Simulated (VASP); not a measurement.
SnO$_{2}$ (rutile) is relaxed at rising pressure, each step from the one before. Symmetry mostly holds the structure type, and other phases were not tried. The k-mesh is the same at every pressure shown.

Given:

```
CELL_PARAMETERS angstrom
      4.76887     0.00000     0.00000
      0.00000     4.76887     0.00000
      0.00000     0.00000     3.21511
ATOMIC_POSITIONS crystal
  Sn 0.00000 0.00000 0.00000
  Sn 0.50000 0.50000 0.50000
  O  0.30629 0.30629 0.00000
  O  0.80629 0.19371 0.50000
  O  0.19371 0.80629 0.50000
  O  0.69371 0.69371 0.00000
```

Calculation: PBEsol GGA, VASP's PBE PAW potentials (set 64) (plane waves; VASP). Run with 620 eV cut-off, 5×5×7 Γ-centred mesh, Gaussian smearing of 0.050 eV, potentials Sn_d O.

Unless said otherwise, spin-orbit coupling is left out, though it shifts the bands of the heavy elements here.

| P (GPa) | V (Å³/atom) | H − H(0) (eV/atom) | space group | gap on the mesh (eV) | k-mesh |
|---|---|---|---|---|---|
| 0 | 12.19 | 0.000 | P4_2/mnm | 0.90 | 5×5×7 |
| 5 | 11.90 | 0.377 | P4_2/mnm | 1.15 | 5×5×7 |
| 10 | 11.65 | 0.745 | P4_2/mnm | 1.38 | 5×5×7 |
| 20 | 11.20 | 1.458 | P4_2/mnm | 1.84 | 5×5×7 |
| 30 | 10.83 | 2.146 | P4_2/mnm | 2.25 | 5×5×7 |
| 45 | 10.39 | 3.140 | P4_2/mnm | 2.79 | 5×5×7 |

Pressures at which the relaxation failed are left out.
